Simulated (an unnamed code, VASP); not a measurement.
Two plane-wave programs on Rb2Sc6Pb

```
Rb Sc Pb
1.0
     0.00000    4.94913    4.94913
     4.94913    0.00000    4.94913
     4.94913    4.94913    0.00000
Rb Sc Pb
2 6 1
Direct
  0.25000 0.25000 0.25000
  0.75000 0.75000 0.75000
  0.76000 0.24000 0.24000
  0.24000 0.76000 0.24000
  0.24000 0.76000 0.76000
  0.76000 0.24000 0.76000
  0.24000 0.24000 0.76000
  0.76000 0.76000 0.24000
  0.00000 0.00000 0.00000
```

Alike in both runs: task relaxation of cell and atoms; functional PBE; k mesh 6 × 6 × 6; no spin polarisation.

|  | VASP | unnamed code |
| --- | --- | --- |
| version | VASP 6.6.1 | unnamed code |
| potentials or method | VASP PAW PBE potentials, release 64 (Rb_sv, Sc_sv, Pb_d) | PAW plane waves |
| plane-wave cutoff (eV) | 600 | 420 |
| occupations | fermi-dirac, width 0.1 eV | fermi-dirac |
| valence electrons in the cell | 98 | 98 |

|  | VASP | unnamed code | unnamed code less VASP |
| --- | --- | --- | --- |
| relaxed volume (Å³/atom) | 34.32 | 34.34 | +0.022 |
| relaxed cell length with the largest relative difference (Å) | 7.588 | 7.589 | +0.0016 |
| energy change over the relaxation (meV/atom) | -977 | -969 | +7.8 |

Caveats: the volume moved by over 15 %. The runs have no spin-orbit coupling, so splittings on Pb are missing.

Cost of the runs:

|  | VASP | unnamed code |
| --- | --- | --- |
| wall time | not given | 200 s |
| run on | 1 core | 2 threads |
| processor | Intel Xeon 6975P-C (Granite Rapids) | Arm Neoverse N1 |
| launch command | `mpirun -np 1 vasp_std > vasp.out` | `dft run input.yaml --threads 2 --pin off --max-ram 3584MiB --backend cpu --events-out ev --progress --plain --runs-dir out` |

Each time is that of a single run on a shared host, so it is rough. The unnamed code's time covers its whole relaxation, of 8 steps. The unnamed code was a development build. These times show the scale of the cost.
